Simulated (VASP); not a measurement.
# GdNi: structure and properties in VASP, part 7 of 14

Wanted: the relaxed cell of GdNi and its properties. The start is a cell from a database of measured crystal structures.

VASP 6.6.1, plane waves and PAW; the level of theory is named at each step.

Still holding for the runs below: The k-mesh is coarse for a metal. A U on the itinerant d states of such a compound is hard to justify; it moves the bands at the Fermi level and favours large moments.

So far, largest spin moment in the PAW sphere (μB): step 2 (magnetic start: ferromagnetic) 7.01; step 3 (magnetic start: antiferromagnetic within the cell) 6.95; step 4 (magnetic start: antiferromagnetic, q = (0, 0, 1/2)) 6.96; step 6 (magnetic start: antiferromagnetic, q = (1/2, 1/2, 0)) 6.97.

### 8. Full relaxation (PBEsol + U)

This step: PBEsol, DFT+U (Gd f 7 eV, Ni d 3 eV), spin-polarised from a ferromagnetic start; plane waves and PAW (Gd, Ni) (VASP 6.6.1).

System of this step: GdNi. The structure is orthorhombic, space group Cmcm (No. 63). The conventional cell has a = 3.778 Å, b = 10.365 Å, c = 4.221 Å, α = 90.00°, β = 90.00°, γ = 90.00°. Gd has 7 Ni at 2.90 to 2.99 Å nearest. Nearest to Ni lie 2 Ni at 2.58 Å and 7 Gd at 2.90 to 2.99 Å. Farther neighbours are not listed.

The start need not lie at this functional's minimum. ISIF = 3 frees volume, shape and positions, and EDIFFG sets the threshold on forces and stress at which the search stops.

The input, INCAR:

```
SYSTEM = GdNi
PREC = Accurate
ENCUT = 450
EDIFF = 1E-06
NELM = 150
ISMEAR = 1
SIGMA = 0.2
LREAL = .FALSE.
ALGO = Normal
GGA = PS
NBANDS = 44
ISPIN = 2
MAGMOM = 7.01 7.01 -0.07 -0.07
LDAU = .TRUE.
LDAUTYPE = 2
LDAUL = 3 2
LDAUU = 7 3
LDAUJ = 0 0
LDAUPRINT = 1
LASPH = .TRUE.
LMAXMIX = 6
AMIX = 0.2
BMIX = 1E-04
AMIX_MAG = 0.8
BMIX_MAG = 1E-04
LORBIT = 11
LWAVE = .FALSE.
LCHARG = .FALSE.
KPAR = 8
IBRION = 2
NSW = 60
ISIF = 3
EDIFFG = -0.01
```

The input, POSCAR:

```
GdNi
1.0
    1.8890000000     -5.1825000000      0.0000000000
    1.8890000000      5.1825000000      0.0000000000
    0.0000000000      0.0000000000      4.2210000000
Gd Ni
2 2
Direct
    0.8600000000      0.1400000000      0.2500000000
    0.1400000000      0.8600000000      0.7500000000
    0.5720000000      0.4280000000      0.2500000000
    0.4280000000      0.5720000000      0.7500000000
```

The input, KPOINTS:

```
Automatic mesh
0
Gamma
6 6 5
0 0 0
```

The projector-augmented-wave data sets are Gd and Ni (PBE family, release 64).

Launch:

```
> mpirun -np 8 vasp_std
```

What it wrote:

```text
[... set-up lines as in an earlier step ...]
 entering main loop
       N       E                     dE             d eps       ncg     rms          rms(c)
DAV:   1     0.403110498595E+03    0.40311E+03   -0.17656E+04 10332   0.560E+03
DAV:   2     0.798457729609E+02   -0.32326E+03   -0.27161E+03  8648   0.461E+02
DAV:   3    -0.600663075241E+01   -0.85852E+02   -0.82154E+02  9464   0.201E+02
DAV:   4    -0.189086710246E+02   -0.12902E+02   -0.12707E+02 12760   0.804E+01
DAV:   5    -0.214836458933E+02   -0.25750E+01   -0.25651E+01 13588   0.311E+01    0.636E+01
DAV:   6    -0.325049284387E+02   -0.11021E+02   -0.13428E+01 11504   0.153E+02    0.538E+01
DAV:   7    -0.330592218850E+02   -0.55429E+00   -0.43821E+00 13032   0.273E+01    0.492E+01
DAV:   8    -0.333372248646E+02   -0.27800E+00   -0.24926E+00 12244   0.142E+01    0.350E+01
DAV:   9    -0.337206290090E+02   -0.38340E+00   -0.41748E+00 12328   0.191E+01    0.318E+01
DAV:  10    -0.333510330205E+02    0.36960E+00   -0.47805E+00 11840   0.202E+01    0.560E+00
DAV:  11    -0.331647848163E+02    0.18625E+00   -0.61221E-01 12008   0.762E+00    0.260E+00
DAV:  12    -0.331777569053E+02   -0.12972E-01   -0.13357E-01 13216   0.172E+00    0.358E+00
DAV:  13    -0.331793404679E+02   -0.15836E-02   -0.87210E-03 12368   0.511E-01    0.419E+00
DAV:  14    -0.331794402557E+02   -0.99788E-04   -0.86782E-04 13464   0.155E-01    0.406E+00
DAV:  15    -0.331796376764E+02   -0.19742E-03   -0.32152E-03 11688   0.479E-01    0.243E+00
DAV:  16    -0.331774282058E+02    0.22095E-02   -0.40441E-03 12856   0.670E-01    0.769E-01
DAV:  17    -0.331774495334E+02   -0.21328E-04   -0.15499E-03 13000   0.218E-01    0.450E-01
DAV:  18    -0.331774336301E+02    0.15903E-04   -0.26167E-04 12528   0.125E-01    0.339E-01
DAV:  19    -0.331774686896E+02   -0.35060E-04   -0.33601E-04 12356   0.134E-01    0.171E-01
DAV:  20    -0.331774608392E+02    0.78504E-05   -0.67060E-05 13096   0.930E-02    0.109E-01
DAV:  21    -0.331774615368E+02   -0.69756E-06   -0.17156E-05 11752   0.312E-02    0.597E-02
DAV:  22    -0.331774616863E+02   -0.14951E-06   -0.28919E-06  6764   0.164E-02
   1 F= -.33177462E+02 E0= -.33178626E+02  d E =-.331775E+02  mag=    14.8608
 curvature:   0.00 expect dE= 0.000E+00 dE for cont linesearch  0.000E+00
 trial: gam= 0.00000 g(F)=  0.826E-02 g(S)=  0.224E+00 ort = 0.000E+00 (trialstep = 0.100E+01)
 search vector abs. value=  0.233E+00
 bond charge predicted
       N       E                     dE             d eps       ncg     rms          rms(c)
DAV:   1    -0.448443242681E+02   -0.11667E+02   -0.11399E+02 10956   0.114E+02    0.581E+01
DAV:   2    -0.438145835654E+02    0.10297E+01   -0.99231E+01 10240   0.119E+02    0.348E+01
DAV:   3    -0.345149257498E+02    0.92997E+01   -0.18361E+01 12012   0.928E+01    0.415E+01
DAV:   4    -0.342749082725E+02    0.24002E+00   -0.25167E+00 12772   0.144E+01    0.402E+01
DAV:   5    -0.342784428147E+02   -0.35345E-02   -0.36008E-01 13416   0.559E+00    0.323E+01
DAV:   6    -0.336408975709E+02    0.63755E+00   -0.60604E-01 12396   0.152E+01    0.189E+01
DAV:   7    -0.332895970496E+02    0.35130E+00   -0.90756E-01 12552   0.150E+01    0.100E+01
DAV:   8    -0.333012480274E+02   -0.11651E-01   -0.66904E-01 13336   0.786E+00    0.963E+00
DAV:   9    -0.332687640139E+02    0.32484E-01   -0.24239E-01 13496   0.362E+00    0.395E+00
DAV:  10    -0.332424294662E+02    0.26335E-01   -0.71913E-02 13404   0.366E+00    0.865E+00
DAV:  11    -0.332370599272E+02    0.53695E-02   -0.60669E-02 12692   0.213E+00    0.255E+00
DAV:  12    -0.332352879927E+02    0.17719E-02   -0.20629E-02 13176   0.877E-01    0.217E+00
DAV:  13    -0.332348620423E+02    0.42595E-03   -0.12620E-02 12080   0.926E-01    0.184E+00
DAV:  14    -0.332350930031E+02   -0.23096E-03   -0.62783E-03 13680   0.652E-01    0.744E-01
DAV:  15    -0.332353443925E+02   -0.25139E-03   -0.19692E-03 12784   0.220E-01    0.870E-01
DAV:  16    -0.332353669438E+02   -0.22551E-04   -0.13826E-04 13656   0.961E-02    0.414E-01
DAV:  17    -0.332353711413E+02   -0.41975E-05   -0.19465E-05 11792   0.299E-02    0.278E-01
DAV:  18    -0.332354209050E+02   -0.49764E-04   -0.16063E-05  9696   0.457E-02    0.106E-01
DAV:  19    -0.332354264421E+02   -0.55370E-05   -0.21860E-05 10896   0.655E-02    0.140E-01
DAV:  20    -0.332354279001E+02   -0.14580E-05   -0.77031E-06 10264   0.161E-02    0.628E-02
DAV:  21    -0.332354267656E+02    0.11345E-05   -0.63999E-06  8080   0.405E-02    0.520E-02
DAV:  22    -0.332354267211E+02    0.44480E-07   -0.15912E-06  4836   0.153E-02
   2 F= -.33235427E+02 E0= -.33236043E+02  d E =-.579650E-01  mag=    14.8641
[... from here on, the cycles between the ionic steps are left out ...]
   3 F= -.33257884E+02 E0= -.33258699E+02  d E =-.804223E-01  mag=    14.8672
   4 F= -.33257841E+02 E0= -.33258648E+02  d E =-.803791E-01  mag=    14.8671
   5 F= -.33258320E+02 E0= -.33259162E+02  d E =-.479191E-03  mag=    14.8671
   6 F= -.33258737E+02 E0= -.33259607E+02  d E =-.895792E-03  mag=    14.8663
   7 F= -.33258595E+02 E0= -.33259433E+02  d E =-.754301E-03  mag=    14.8628
   8 F= -.33258829E+02 E0= -.33259700E+02  d E =-.988372E-03  mag=    14.8651
   9 F= -.33259062E+02 E0= -.33259945E+02  d E =-.232736E-03  mag=    14.8661
  10 F= -.33259067E+02 E0= -.33259949E+02  d E =-.237546E-03  mag=    14.8658
  11 F= -.33259055E+02 E0= -.33259939E+02  d E =-.226126E-03  mag=    14.8660
  12 F= -.33259151E+02 E0= -.33260027E+02  d E =-.957133E-04  mag=    14.8667
  13 F= -.33258817E+02 E0= -.33259667E+02  d E =0.238078E-03  mag=    14.8685
  14 F= -.33259136E+02 E0= -.33260004E+02  d E =-.808163E-04  mag=    14.8675
  15 F= -.33259154E+02 E0= -.33260025E+02  d E =-.984121E-04  mag=    14.8674
  16 F= -.33259160E+02 E0= -.33260035E+02  d E =-.104586E-03  mag=    14.8672
 curvature:  -2.47 expect dE=-0.862E-04 dE for cont linesearch -0.124E-04
 ZBRENT: bisectioning
 opt :   1.2238  next Energy=   -33.259168 (dE=-0.112E-03)
 bond charge predicted
       N       E                     dE             d eps       ncg     rms          rms(c)
DAV:   1    -0.332592285995E+02   -0.69178E-04   -0.15045E-03 10476   0.197E+00    0.227E-01
DAV:   2    -0.332592272548E+02    0.13447E-05   -0.54771E-04 11432   0.273E-01    0.145E-01
DAV:   3    -0.332591987178E+02    0.28537E-04   -0.10337E-04 12924   0.175E-01    0.729E-02
DAV:   4    -0.332591805331E+02    0.18185E-04   -0.61368E-05 11408   0.142E-01    0.569E-02
DAV:   5    -0.332591678713E+02    0.12662E-04   -0.30330E-05 12672   0.107E-01    0.448E-02
DAV:   6    -0.332591638363E+02    0.40350E-05   -0.66302E-06  9632   0.493E-02    0.310E-02
DAV:   7    -0.332591601929E+02    0.36433E-05   -0.12662E-06  4948   0.479E-02    0.231E-02
DAV:   8    -0.332591568944E+02    0.32985E-05   -0.45816E-06  8384   0.806E-02    0.153E-02
DAV:   9    -0.332591568594E+02    0.34996E-07   -0.33000E-06  7100   0.291E-02
  17 F= -.33259157E+02 E0= -.33260033E+02  d E =-.101590E-03  mag=    14.8669
 curvature:  -1.54 expect dE=-0.725E-04 dE for cont linesearch -0.279E-07
 trial: gam=-0.09970 g(F)=  0.612E-05 g(S)=  0.410E-04 ort =-0.258E-05 (trialstep = 0.106E+01)
 search vector abs. value=  0.512E-04
 reached required accuracy - stopping structural energy minimisation
```

Wall time 11 min (8 MPI ranks of Intel Xeon 6975P-C (Granite Rapids), shared host); peak memory 3.2 GiB; 72 min of CPU time.

Parts of OUTCAR (step 8):

```text
   k-points           NKPTS =     39   k-points in BZ     NKDIM =     39   number of bands    NBANDS=     44

   NELECT =      56.0000    total number of electrons

atom =   1  type =  1  l = 3

 onsite density matrix

spin component  1

  0.9904 -0.0000  0.0002 -0.0000 -0.0000 -0.0000 -0.0000
 -0.0000  0.9905  0.0000  0.0000 -0.0000  0.0000  0.0000
  0.0002  0.0000  0.9903 -0.0000 -0.0000  0.0000 -0.0000
 -0.0000  0.0000 -0.0000  0.9908  0.0000 -0.0003  0.0000
 -0.0000 -0.0000 -0.0000  0.0000  0.9903 -0.0000 -0.0001
 -0.0000  0.0000  0.0000 -0.0003 -0.0000  0.9906  0.0000
 -0.0000  0.0000 -0.0000  0.0000 -0.0001  0.0000  0.9904

spin component  2

  0.0025  0.0000  0.0006  0.0000  0.0000  0.0000  0.0000
  0.0000  0.0030  0.0000  0.0000  0.0000 -0.0000  0.0000
  0.0006  0.0000  0.0023  0.0000 -0.0000  0.0000  0.0000
  0.0000  0.0000  0.0000  0.0023 -0.0000 -0.0005  0.0000
  0.0000  0.0000 -0.0000 -0.0000  0.0032  0.0000  0.0006
  0.0000 -0.0000  0.0000 -0.0005  0.0000  0.0033  0.0000
  0.0000  0.0000  0.0000  0.0000  0.0006  0.0000  0.0028

 occupancies and eigenvectors

  o =  0.0018  v =  0.0000  0.0000  0.0000  0.0000  0.0000  0.0000  0.0000  0.6355 -0.0000 -0.7721 -0.0000 -0.0000 -0.0000  0.0000      0.0000  0.0000  0.0000  0.0000  0.0000  0.0000  0.0000  0.0000  0.0000  0.0000  0.0000  0.0000  0.0000  0.0000
  o =  0.0022  v =  0.0000  0.0000  0.0000  0.0000  0.0000  0.0000  0.0000  0.0000 -0.0000  0.0000 -0.9255  0.0000 -0.3787 -0.0000      0.0000  0.0000  0.0000  0.0000  0.0000  0.0000  0.0000  0.0000  0.0000  0.0000  0.0000  0.0000  0.0000  0.0000
  o =  0.0024  v =  0.0000  0.0000  0.0000  0.0000  0.0000  0.0000  0.0000  0.0000  0.0000 -0.0000  0.0000  0.6124  0.0000 -0.7905      0.0000  0.0000  0.0000  0.0000  0.0000  0.0000  0.0000  0.0000  0.0000  0.0000  0.0000  0.0000  0.0000  0.0000
  o =  0.0030  v =  0.0000  0.0000  0.0000  0.0000  0.0000  0.0000  0.0000  0.0000  1.0000  0.0000 -0.0000 -0.0000 -0.0000  0.0000      0.0000  0.0000  0.0000  0.0000  0.0000  0.0000  0.0000  0.0000  0.0000  0.0000  0.0000  0.0000  0.0000  0.0000
  o =  0.0030  v =  0.0000  0.0000  0.0000  0.0000  0.0000  0.0000  0.0000  0.7721 -0.0000  0.6355  0.0000 -0.0000 -0.0000  0.0000      0.0000  0.0000  0.0000  0.0000  0.0000  0.0000  0.0000  0.0000  0.0000  0.0000  0.0000  0.0000  0.0000  0.0000
  o =  0.0035  v =  0.0000  0.0000  0.0000  0.0000  0.0000  0.0000  0.0000 -0.0000 -0.0000 -0.0000  0.3787  0.0000 -0.9255  0.0000      0.0000  0.0000  0.0000  0.0000  0.0000  0.0000  0.0000  0.0000  0.0000  0.0000  0.0000  0.0000  0.0000  0.0000
  o =  0.0036  v =  0.0000  0.0000  0.0000  0.0000  0.0000  0.0000  0.0000 -0.0000  0.0000 -0.0000  0.0000 -0.7905 -0.0000 -0.6124      0.0000  0.0000  0.0000  0.0000  0.0000  0.0000  0.0000  0.0000  0.0000  0.0000  0.0000  0.0000  0.0000  0.0000
  o =  0.9901  v = -0.6162 -0.0000  0.7876  0.0000  0.0000 -0.0000  0.0000  0.0000  0.0000  0.0000  0.0000  0.0000  0.0000  0.0000      0.0000  0.0000  0.0000  0.0000  0.0000  0.0000  0.0000  0.0000  0.0000  0.0000  0.0000  0.0000  0.0000  0.0000
  o =  0.9902  v = -0.0000  0.0000  0.0000 -0.0000 -0.9188 -0.0000 -0.3948  0.0000  0.0000  0.0000  0.0000  0.0000  0.0000  0.0000      0.0000  0.0000  0.0000  0.0000  0.0000  0.0000  0.0000  0.0000  0.0000  0.0000  0.0000  0.0000  0.0000  0.0000
  o =  0.9904  v =  0.0000  0.0000 -0.0000 -0.5846 -0.0000 -0.8113  0.0000  0.0000  0.0000  0.0000  0.0000  0.0000  0.0000  0.0000      0.0000  0.0000  0.0000  0.0000  0.0000  0.0000  0.0000  0.0000  0.0000  0.0000  0.0000  0.0000  0.0000  0.0000
  o =  0.9904  v =  0.0000 -0.0000  0.0000  0.0000 -0.3948  0.0000  0.9188  0.0000  0.0000  0.0000  0.0000  0.0000  0.0000  0.0000      0.0000  0.0000  0.0000  0.0000  0.0000  0.0000  0.0000  0.0000  0.0000  0.0000  0.0000  0.0000  0.0000  0.0000
[...]
atom =   4  type =  2  l = 2

 onsite density matrix

spin component  1

spin component  2

  0.8777  0.0000  0.0000  0.0000 -0.0000
  0.0000  0.8438 -0.0000 -0.0000  0.0000
  0.0000 -0.0000  0.8615  0.0000  0.0200
  0.0000 -0.0000  0.0000  0.8931 -0.0000
 -0.0000  0.0000  0.0200 -0.0000  0.8610

 occupancies and eigenvectors

  o =  0.8056  v =  0.0000 -1.0000  0.0000  0.0000 -0.0000  0.0000  0.0000  0.0000  0.0000  0.0000      0.0000  0.0000  0.0000  0.0000  0.0000  0.0000  0.0000  0.0000  0.0000  0.0000
  o =  0.8270  v =  0.0000  0.0000  0.6165 -0.0000 -0.7874  0.0000  0.0000  0.0000  0.0000  0.0000      0.0000  0.0000  0.0000  0.0000  0.0000  0.0000  0.0000  0.0000  0.0000  0.0000
  o =  0.8413  v =  0.0000  0.0000  0.0000  0.0000  0.0000  0.0000  0.0000 -0.7028  0.0000  0.7113      0.0000  0.0000  0.0000  0.0000  0.0000  0.0000  0.0000  0.0000  0.0000  0.0000
  o =  0.8438  v =  0.0000  0.0000  0.0000  0.0000  0.0000  0.0000  1.0000  0.0000  0.0000 -0.0000      0.0000  0.0000  0.0000  0.0000  0.0000  0.0000  0.0000  0.0000  0.0000  0.0000
  o =  0.8661  v =  1.0000  0.0000  0.0000  0.0000  0.0000  0.0000  0.0000  0.0000  0.0000  0.0000      0.0000  0.0000  0.0000  0.0000  0.0000  0.0000  0.0000  0.0000  0.0000  0.0000
  o =  0.8669  v =  0.0000 -0.0000  0.7874 -0.0000  0.6165  0.0000  0.0000  0.0000  0.0000  0.0000      0.0000  0.0000  0.0000  0.0000  0.0000  0.0000  0.0000  0.0000  0.0000  0.0000
  o =  0.8749  v =  0.0000 -0.0000 -0.0000 -1.0000 -0.0000  0.0000  0.0000  0.0000  0.0000  0.0000      0.0000  0.0000  0.0000  0.0000  0.0000  0.0000  0.0000  0.0000  0.0000  0.0000
  o =  0.8777  v =  0.0000  0.0000  0.0000  0.0000  0.0000  1.0000  0.0000  0.0000  0.0000  0.0000      0.0000  0.0000  0.0000  0.0000  0.0000  0.0000  0.0000  0.0000  0.0000  0.0000
  o =  0.8813  v =  0.0000  0.0000  0.0000  0.0000  0.0000  0.0000  0.0000 -0.7113 -0.0000 -0.7028      0.0000  0.0000  0.0000  0.0000  0.0000  0.0000  0.0000  0.0000  0.0000  0.0000
  o =  0.8931  v =  0.0000  0.0000  0.0000  0.0000  0.0000  0.0000 -0.0000 -0.0000  1.0000 -0.0000      0.0000  0.0000  0.0000  0.0000  0.0000  0.0000  0.0000  0.0000  0.0000  0.0000

 E-fermi :   5.1233

 spin component 1
 k-point     1 :       0.0000    0.0000    0.0000
  band No.  band energies     occupation
    ...
     30       3.2535      1.00000
     31       3.4383      1.00000
     32       3.4774      1.00000
     33       3.6182      1.00000
     34       3.8957      1.00000
     35       5.8251     -0.00000
     36       5.9892     -0.00000
     37       6.0919     -0.00000
     38       6.8494     -0.00000
     39       7.1779     -0.00000
    ...

 k-point     2 :       0.1667   -0.0000    0.0000
  band No.  band energies     occupation
    ...
     31       3.3504      1.00000
     32       3.4839      1.00000
     33       3.7005      1.00000
     34       3.8244      1.00000
     35       4.9846      0.95745
     36       5.4817     -0.01474
     37       6.1877     -0.00000
     38       6.8762     -0.00000
     39       6.9980     -0.00000
     40       7.6733     -0.00000
    ...

  Total       -0.0274180     -0.0399311     -0.0323923      0.0000000     -0.0000000      0.0000000
  in kB       -0.5632601     -0.8203228     -0.6654487      0.0000000     -0.0000000      0.0000000
  external PRESSURE =      -0.6830105 kB  Pullay stress =       0.0000000 kB

 POSITION                                       TOTAL-FORCE (eV/Angst)
 -----------------------------------------------------------------------------------
      1.85870     -3.69958      1.02504         0.000000     -0.006294     -0.000000
      1.85870      3.69958      3.07513         0.000000      0.006294      0.000000
      1.85870     -0.73638      1.02504         0.000000      0.004880      0.000000
      1.85870      0.73638      3.07513         0.000000     -0.004880     -0.000000
 -----------------------------------------------------------------------------------
    total drift:                               -0.000000     -0.000000      0.000000

  FREE ENERGIE OF THE ION-ELECTRON SYSTEM (eV)
  ---------------------------------------------------
  free  energy   TOTEN  =       -33.2591568594 eV

  energy  without entropy=      -33.2617845915  energy(sigma->0) =      -33.26003277

 reached required accuracy - stopping structural energy minimisation

 magnetization (x)
# of ion       s       p       d       f       tot
--------------------------------------------------
    1        0.007  -0.056   0.155   6.909   7.015
    2        0.007  -0.056   0.155   6.909   7.015
    3       -0.004   0.049  -0.097   0.000  -0.052
    4       -0.004   0.049  -0.097   0.000  -0.052
--------------------------------------------------
tot          0.006  -0.014   0.116  13.818  13.926

[... 7 parts as in an earlier step ...]

[... 14 further parts left out ...]
```

CONTCAR:

```
GdNi
   1.00000000000000
     1.8587025172940990   -5.1167654887441083   -0.0000000000000000
     1.8587025172940990    5.1167654887441083    0.0000000000000000
     0.0000000000000000   -0.0000000000000000    4.1001703677816783
  Gd              Ni
     2     2
Direct
     0.8615151439712013    0.1384848560287988    0.2500000000000000
     0.1384848560287988    0.8615151439712013    0.7500000000000000
     0.5719578320440225    0.4280421679559775    0.2500000000000000
     0.4280421679559775    0.5719578320440225    0.7500000000000000
```

The magnetic order is the lowest of the few collinear ones that converged above; longer or canted patterns were not tried. With U or an open f shell each start may have settled in an orbital state of its own, so the order itself isn't shown. The run keeps the 8 symmetry operations of its start, so it cannot find a distortion of lower symmetry.

Step by step:

```csv
step,energy less that of the first step (eV),largest force (eV/Å),pressure (GPa),volume (Å³)
1,0.0000,0.2712,-4.81,82.65
2,-0.0580,0.0915,2.93,75.44
3,-0.0804,0.0556,-0.01,77.80
4,-0.0804,0.0505,0.12,77.70
5,-0.0809,0.0269,0.15,77.74
6,-0.0813,0.0106,0.11,77.79
7,-0.0811,0.0726,0.10,77.89
8,-0.0814,0.0240,0.09,77.82
9,-0.0816,0.0056,-0.06,78.00
10,-0.0816,0.0031,0.11,78.02
11,-0.0816,0.0026,-0.12,78.05
12,-0.0817,0.0067,-0.14,78.00
13,-0.0814,0.0293,0.11,77.84
14,-0.0817,0.0147,-0.07,77.94
15,-0.0817,0.0122,-0.05,77.96
16,-0.0817,0.0088,-0.05,77.98
17,-0.0817,0.0063,-0.07,77.99
```

```
conventional cell, symmetrised  before   after  change
                         a (Å)   3.778   3.717  -1.6 %
                         b (Å)  10.365  10.234  -1.3 %
                         c (Å)   4.221   4.100  -2.9 %
              volume (Å³/atom)   20.66   19.50  -5.6 %
```

The atoms that moved most (Å, as changes of fractional coordinates times the final cell):

| atom | dx | dy | dz | length |
| --- | --- | --- | --- | --- |
| Gd1 | 0.000 | -0.016 | 0.000 | 0.016 |
| Gd2 | 0.000 | 0.016 | 0.000 | 0.016 |

The relaxed structure:

```xyz
4
Lattice="1.8587 -5.1168 0.0000 1.8587 5.1168 0.0000 0.0000 0.0000 4.1002" Properties=species:S:1:pos:R:3 pbc="T T T"
Gd    1.8587   -3.6996    1.0250
Gd    1.8587    3.6996    3.0751
Ni    1.8587   -0.7364    1.0250
Ni    1.8587    0.7364    3.0751
```

Numbers from this step:

```
electrons                                         : 56
bands                                             : 44
irreducible k-points                              : 39
free energy (TOTEN)                               : -33.26 eV
energy at zero smearing                           : -33.26 eV
Fermi energy                                      : 5.123 eV
pressure                                          : -0.06830 GPa
moment of the cell, from the last line of the log : 14.87 μB
SCF cycles over all ionic steps                   : 220
```

Spin moment in the PAW sphere by atom:

| atom | spin moment in the PAW sphere (μB) |
| --- | --- |
| Gd1 | 7.01 |
| Gd2 | 7.01 |
| Ni3 | -0.05 |
| Ni4 | -0.05 |

It ends with a largest force of 0.006 eV/Å and a pressure of -0.07 GPa.

(Part 7 of 14 ends here.)

[Lines on the potential files, build, host, timing and source positions are cut from VASP's logs without a mark.]

[Logs are printed without paths, hosts, clocks, repeated set-up lines and the standing remarks that a program may print on its own settings, such as how far it seeks lower states.]

[Hosts, paths, dates, database ids (printed as entryN), source tags and the programs' standing remarks are cut or masked in the printed files.]

[A measured line is paired with the nearest computed mode of its activity, which favours agreement.]

[In band tables of VASP the shares of atoms and orbitals are scaled to a sum of 1 inside the atoms' spheres.]
